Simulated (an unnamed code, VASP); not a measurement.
# Cross-check of Pt16Cl (Pt(111)-c(4x2)-Cl, fcc site) between VASP and the unnamed code, part 2 of 2

Wanted: the spread between two codes on one cell, functional and k mesh. The cell is taken from a series of runs on this material, whose earlier steps may have relaxed, scaled, displaced or heated it; both programs get it as it stands.

VASP 6.6.1 and the unnamed code.

So far: The starting structure; VASP: single point, PBE.

## Step 3: unnamed code: single point, PBE

Level of this step: the unnamed code beside VASP: Kohn-Sham DFT, plane waves, PBE (unnamed code).

The unnamed code runs on its default PAW (the set named soft_2) files.

The same cell, functional, mesh and smearing now go to the unnamed code, which takes its cutoff from its data sets.

The input, input.yaml:

```yaml
crystal:
  lattice:
    - [5.5437171645, 0.0, 0.0]
    - [0.0, 4.8009998959, 0.0]
    - [0.0, 0.0, 25.6144430821]
  atoms:
    - { symbol: Pt, position: [0.0, 0.0, 0.3318440293] }
    - { symbol: Pt, position: [0.25, 0.5, 0.3318440293] }
    - { symbol: Pt, position: [0.5, 0.0, 0.3318440293] }
    - { symbol: Pt, position: [0.75, 0.5, 0.3318440293] }
    - { symbol: Pt, position: [0.0, 0.66666667, 0.4202009398] }
    - { symbol: Pt, position: [0.25, 0.16666667, 0.4202009398] }
    - { symbol: Pt, position: [0.5, 0.66666667, 0.4202009398] }
    - { symbol: Pt, position: [0.75, 0.16666667, 0.4202009398] }
    - { symbol: Pt, position: [-0.0012691287, 0.313828298, 0.5093008398] }
    - { symbol: Pt, position: [0.25, 0.8152128453, 0.5099202041] }
    - { symbol: Pt, position: [0.5012691287, 0.313828298, 0.5093008398] }
    - { symbol: Pt, position: [0.75, 0.8184281649, 0.5154062358] }
    - { symbol: Pt, position: [-0.0051184386, -0.0721866422, 0.6054056383] }
    - { symbol: Pt, position: [0.25, 0.4357454755, 0.598100458] }
    - { symbol: Pt, position: [0.5051184386, -0.0721866422, 0.6054056383] }
    - { symbol: Pt, position: [0.75, 0.4262012757, 0.6018594611] }
    - { symbol: Cl, position: [0.25, -0.0364067742, 0.6828225519] }
kpoints:
  mp_grid: { grid: [12, 12, 1] }
hamiltonian:
  xc: pbe
scf:
  occupations: { method: fermi_dirac, width: 0.05 }
  convergence: { dr2_threshold: 1.0e-09 }
  n_extra_bands: 33
efield:
  axis: 3
  dipole_correction: true
  ramp_position: 0.97
  ramp_width: 0.06
output:
  band_densities:
    - { e_range: [-0.2, 0] }
    - { e_range: [-0.7, 0] }
    - { e_range: [-1.5, 0] }
    - { e_range: [0, 0.2] }
    - { e_range: [0, 0.7] }
    - { e_range: [0, 1.5] }
    - { e_range: [-2.0, -1.8] }
    - { e_range: [-1.8, -1.6] }
    - { e_range: [-1.6, -1.4] }
    - { e_range: [-1.4, -1.2] }
    - { e_range: [-1.2, -1.0] }
    - { e_range: [-1.0, -0.8] }
    - { e_range: [-0.8, -0.6] }
    - { e_range: [-0.6, -0.4] }
    - { e_range: [-0.4, -0.2] }
    - { e_range: [0.2, 0.4] }
    - { e_range: [0.4, 0.6] }
    - { e_range: [0.6, 0.8] }
    - { e_range: [0.8, 1.0] }
    - { e_range: [1.0, 1.2] }
    - { e_range: [1.2, 1.4] }
    - { e_range: [1.4, 1.6] }
    - { e_range: [1.6, 1.8] }
    - { e_range: [1.8, 2.0] }
  band_residual_tolerance: 0.0001
  dos: { projected: true, e_range: [-5, 4] }
  write_potential: true
  write_density: true
  volumetric_format: npy
```

On the command line:

```
$ dft run input.yaml --threads 4 --pin off --max-ram 12288MiB --backend cpu --events-out ev --progress --plain --runs-dir out
```

Numbers of over 12 decimals in the logs are rounded to 6 here.

The log of the run:

```text
scf.n_extra_bands = 33 over 148 filled bands (N_el = 295.0): the run solves 181 bands
Engine: dft, x86_64-unknown-linux-gnu
Pseudopotentials: kind: paw
Pseudopotential: Pt, paw, valence charge 18, recommended cutoff 420 eV (normal), Pt.paw
Pseudopotential: Cl, paw, valence charge 7, recommended cutoff 420 eV (normal), Cl.paw
Functional definition: PBE
  parameter kappa = 0.804
  parameter beta = 0.066725
  exchange = pbe_x(kappa = kappa, mu = beta*pi^2/3)
  correlation = pbe_c(beta = beta)
Crystal: 17 atoms, lattice volume = 681.738 Å³
Basis set: ecut = 420 eV, 13315 PW (Γ)
Bands: 181, of which v1, the nominal top of the filled ones, is band 148 counted from 1 (147 counted from 0)
Symmetry: 2 space group operations
Space group: Pm (ITA 6), of the structure as read, at distance tolerance 8.8e-5 Å
k-points: 49 of 144 (time reversal used)
Non-local potential: Pt, projectors of the file, l = 0: 3, l = 1: 2, l = 2: 2, l = 3: 1
Non-local potential: Cl, projectors of the file, l = 0: 2, l = 1: 2, l = 2: 2
PAW form: soft (Blöchl's): semilocal exchange-correlation on the pseudo side does not see the compensation charge
PAW one-centre angular grid: Pt, 590 points (default); XC on 64 Gauss nodes
PAW one-centre angular grid: Cl, 110 points (default); XC on 64 Gauss nodes
Initial density: superposition of atomic densities (neutral atoms: chi_scale 0, normalization atom), corrected by the library's trained network
Initial wavefunctions: pseudopotential atomic-orbital guess
Functional: x = pbe(κ = 0.804, μ = 0.219515), c = pbe(β = 0.066725)
SCF iter   1: F=—  HF=-201444.171610 eV  |F-HF|=—  |Δ(HF+E_count)|=         —  Δρ=8.31e-3  dr2=7.02e0  ethr=1.77e-3  p=-0.045 e·Å  D=-1.19e-2 V/Å  ΔV_dip=0.31 eV  dr2_dipole=3.04e0  V_vac-E_F(+/−)=5.52/5.21 eV  ⟨swp⟩=8.2  Hψ=39127  notcnv=0  defer=489
efield: sawtooth ramp at fractional position 0.9700 (set: `efield.ramp_position`, or a place that a band, a saddle search or an elastic batch's reference lends), width 0.0600; the density the first Hamiltonian is built on has a dipole p = -0.045 e·Å; the dipole correction subtracts the counter field D = -1.19e-2 V/Å, which shifts the + side's vacuum level by +0.31 eV against the − side's; the planar-averaged density in the ramp window peaks in size at 9.5e-6 e/Å³
preconditioner: auto → LDOS  [metal: Δε(μ)=0.001 eV  Ē_g=7.969 eV  σ=0.050 eV  W_gap=0.00  n_scr=148 (ndim 8)  ℏωp=18.4 eV  f_vac=0.567  D(μ)=28.98/eV (n_scr^D=238)  β→1.0]
SCF iter   2: F=—  HF=-201444.112464 eV  |F-HF|=—  |Δ(HF+E_count)|=   5.91e-2  Δρ=3.18e-3  dr2=2.24e-1  ethr=1.77e-3  p=0.013 e·Å  D=3.34e-3 V/Å  ΔV_dip=-0.09 eV  dr2_dipole=5.75e-2  V_vac-E_F(+/−)=5.63/5.71 eV  ⟨swp⟩=1.1  Hψ=10246  notcnv=0  defer=838
SCF iter   3: F=—  HF=-201444.112957 eV  |F-HF|=—  |Δ(HF+E_count)|=   4.93e-4  Δρ=2.03e-3  dr2=8.19e-2  ethr=7.61e-5  p=0.005 e·Å  D=1.30e-3 V/Å  ΔV_dip=-0.03 eV  dr2_dipole=7.34e-3  V_vac-E_F(+/−)=5.60/5.63 eV  ⟨swp⟩=2.0  Hψ=12643  notcnv=0  defer=931
SCF iter   4: F=—  HF=-201444.101887 eV  |F-HF|=—  |Δ(HF+E_count)|=   1.11e-2  Δρ=6.50e-4  dr2=8.44e-3  ethr=2.78e-5  p=0.014 e·Å  D=3.76e-3 V/Å  ΔV_dip=-0.10 eV  dr2_dipole=7.35e-5  V_vac-E_F(+/−)=5.62/5.72 eV  ⟨swp⟩=2.0  Hψ=12683  notcnv=0  defer=931
SCF iter   5: F=—  HF=-201444.100951 eV  |F-HF|=—  |Δ(HF+E_count)|=   9.36e-4  Δρ=3.58e-4  dr2=3.26e-3  ethr=2.86e-6  p=0.013 e·Å  D=3.51e-3 V/Å  ΔV_dip=-0.09 eV  dr2_dipole=8.42e-7  V_vac-E_F(+/−)=5.62/5.71 eV  ⟨swp⟩=3.2  Hψ=15033  notcnv=0  defer=931
SCF iter   6: F=—  HF=-201444.100949 eV  |F-HF|=—  |Δ(HF+E_count)|=   1.68e-6  Δρ=1.75e-4  dr2=1.01e-3  ethr=1.11e-6  p=0.013 e·Å  D=3.47e-3 V/Å  ΔV_dip=-0.09 eV  dr2_dipole=6.30e-6  V_vac-E_F(+/−)=5.62/5.71 eV  ⟨swp⟩=1.0  Hψ=7938  notcnv=0  defer=931
SCF iter   7: F=—  HF=-201444.100912 eV  |F-HF|=—  |Δ(HF+E_count)|=   3.71e-5  Δρ=6.91e-5  dr2=9.90e-5  ethr=3.42e-7  p=0.013 e·Å  D=3.53e-3 V/Å  ΔV_dip=-0.09 eV  dr2_dipole=1.49e-6  V_vac-E_F(+/−)=5.62/5.71 eV  ⟨swp⟩=1.0  Hψ=7938  notcnv=0  defer=931
SCF iter   8: F=—  HF=-201444.100934 eV  |F-HF|=—  |Δ(HF+E_count)|=   2.18e-5  Δρ=2.18e-5  dr2=1.85e-5  ethr=3.35e-8  p=0.013 e·Å  D=3.55e-3 V/Å  ΔV_dip=-0.09 eV  dr2_dipole=1.23e-6  V_vac-E_F(+/−)=5.62/5.71 eV  ⟨swp⟩=2.0  Hψ=11387  notcnv=0  defer=931
SCF iter   9: F=—  HF=-201444.100709 eV  |F-HF|=—  |Δ(HF+E_count)|=   2.24e-4  Δρ=1.10e-5  dr2=2.72e-6  ethr=6.28e-9  p=0.013 e·Å  D=3.54e-3 V/Å  ΔV_dip=-0.09 eV  dr2_dipole=1.27e-7  V_vac-E_F(+/−)=5.62/5.71 eV  ⟨swp⟩=2.0  Hψ=11550  notcnv=0  defer=931
SCF iter  10: F=—  HF=-201444.100709 eV  |F-HF|=—  |Δ(HF+E_count)|=   9.65e-8  Δρ=4.95e-6  dr2=4.38e-7  ethr=9.22e-10  p=0.013 e·Å  D=3.53e-3 V/Å  ΔV_dip=-0.09 eV  dr2_dipole=4.92e-9  V_vac-E_F(+/−)=5.62/5.71 eV  ⟨swp⟩=2.0  Hψ=11959  notcnv=0  defer=930
[...]
k-point 1: bands = [... 144 lower, 5.0364, 5.0668, 5.1220, 5.1591, 5.1647, 5.3295, 5.3704, 5.4336, ... 29 higher]
  k-point 2: bands = [... 144 lower, 4.8927, 4.9150, 5.0107, 5.0432, 5.1223, 5.1226, 5.1901, 5.2384, ... 29 higher]
  k-point 48: bands = [... 144 lower, 4.8137, 4.8330, 4.8548, 4.8651, 4.9033, 4.9413, 4.9759, 4.9869, ... 29 higher]
--- Band densities, each state counted as filled ---
  window                                       electrons  max residual (eV)  cut levels
  e_range: [-0.2, 0]                            6.597222             4.0e-6           0
  e_range: [-0.7, 0]                           19.666667             4.0e-6           0
  e_range: [-1.5, 0]                           39.972222             4.0e-6           0
  e_range: [0, 0.2]                             5.444444             1.2e-5           0
  e_range: [0, 0.7]                            11.638889             4.7e-5           0
  e_range: [0, 1.5]                            15.666667             4.9e-5           0
  e_range: [-2, -1.8]                           4.402778             2.1e-6           0
  e_range: [-1.8, -1.6]                         4.472222             1.8e-6           0
  e_range: [-1.6, -1.4]                         4.958333             2.0e-6           0
  e_range: [-1.4, -1.2]                         5.111111             1.9e-6           0
  e_range: [-1.2, -1]                           5.916667             2.0e-6           0
  e_range: [-1, -0.8]                           4.736111             1.7e-6           0
  e_range: [-0.8, -0.6]                         4.236111             2.0e-6           0
  e_range: [-0.6, -0.4]                         4.986111             1.9e-6           0
  e_range: [-0.4, -0.2]                         5.805556             1.8e-6           0
  e_range: [0.2, 0.4]                           3.458333             1.4e-5           0
  e_range: [0.4, 0.6]                           1.944444             4.1e-5           0
  e_range: [0.6, 0.8]                           1.097222             4.7e-5           0
  e_range: [0.8, 1]                             0.763889             3.9e-5           0
  e_range: [1, 1.2]                             1.236111             3.4e-5           0
  e_range: [1.2, 1.4]                           1.125000             4.9e-5           0
  e_range: [1.4, 1.6]                           0.847222             2.3e-5           0
  e_range: [1.6, 1.8]                           1.083333             3.7e-5           0
  e_range: [1.8, 2]                             0.902778             2.1e-5           0
```

It took 3.8 min on 4 threads of Intel Xeon Platinum 8488C (Sapphire Rapids), shared host; peak memory 6.8 GiB.

## Step 4: Side by side

Known differences besides the potentials themselves: the data sets hold 295 valence electrons in the unnamed code (on its default PAW (the set named soft_2) files) and 167 in VASP; the cutoff is 420 eV in the unnamed code and 400 eV in VASP. Total energies have different zeros and are not compared.

Compared:

```
                                   quantity  unnamed  VASP  difference
 work function, lower of the two faces (eV)    5.62  5.62        0.00
work function, higher of the two faces (eV)    5.71  5.72        0.00
```

Where the cell holds vacuum, a pressure given here is an average over it and none of the material.

## Step 5: Summary of results

- difference in work function, lower of the two faces (single point, PBE): 0.0033 eV

**Reading.** The difference in work function, lower of the two faces is 0.0033 eV (single point, PBE). The data sets hold unlike numbers of valence electrons (295 in the unnamed code and 167 in VASP), so part of the differences may come from the potentials. How closely two codes agree says nothing of how well the functional describes the real material.

[Lines on the potential files, build, host, timing and source positions are cut from VASP's logs without a mark.]

[Logs are printed without paths, hosts, clocks, repeated set-up lines and the standing remarks that a program may print on its own settings, such as how far it seeks lower states.]

[Hosts, paths, dates, database ids (printed as entryN), source tags and the programs' standing remarks are cut or masked in the printed files.]

[VASP runs that did not converge can be left out without a line of their own.]
